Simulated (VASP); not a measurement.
The input files of a VASP run:

**INCAR**
```
! general
SYSTEM  = Sn
PREC    = Accurate
ENCUT   = 520
LREAL   = .False.
LASPH   = .True.

! electronic loop
EDIFF   = 1E-7
NELM    = 100
ALGO    = Normal
LMAXMIX = 4

! smearing
ISMEAR  = -5

! functional
GGA     = PE
IVDW    = 12

! ions
ISIF    = 2

! output
LWAVE   = .False.
LCHARG  = .True.
LORBIT  = 11
NEDOS   = 601
```

File POSCAR:
```
Sn
4.6455340
  0.0000000000   0.7071067686   0.7071067686
  0.7071067686   0.0000000000   0.7071067686
  0.7071067686   0.7071067686   0.0000000000
Sn
2
direct
  0.0000000000   0.0000000000   0.0000000000
  0.2500000000   0.2500000000   0.2500000000
```

KPOINTS:
```
Automatic mesh
0
Gamma
11 11 11
0 0 0
```

POTCAR, in this order: Sn_d (PBE.64 set). Program: vasp_std.

Task: Write an equivalent input for the unnamed code.

Result: One equivalent input (not run):
Unnamed-code input:
```yaml
crystal:
  lattice:
    - [0.0000000, 3.2848885, 3.2848885]
    - [3.2848885, 0.0000000, 3.2848885]
    - [3.2848885, 3.2848885, 0.0000000]
  atoms:
    - { symbol: Sn, position: [0.0000000, 0.0000000, 0.0000000] }
    - { symbol: Sn, position: [0.2500000, 0.2500000, 0.2500000] }
kpoints:
  mp_grid: { grid: [11, 11, 11] }
hamiltonian:
  xc: pbe
  dispersion: d3bj
  pseudopotentials: { kind: paw }
scf:
  occupations: { method: tetrahedron }
  max_iter: 100
output: { forces: true, stress: true, eigenvalues: true }
```
What does not carry over: each code has its own PAW files, so the cut-off isn't converted (ENCUT is set for VASP's; basis.ecutwfc is left out, and the unnamed code then takes the one that its files recommend); the unnamed code stops its SCF on the density residual and VASP on the energy change (EDIFF).

The compound is Sn in the diamond structure, grey tin, stable below 13 °C. It was relaxed first.
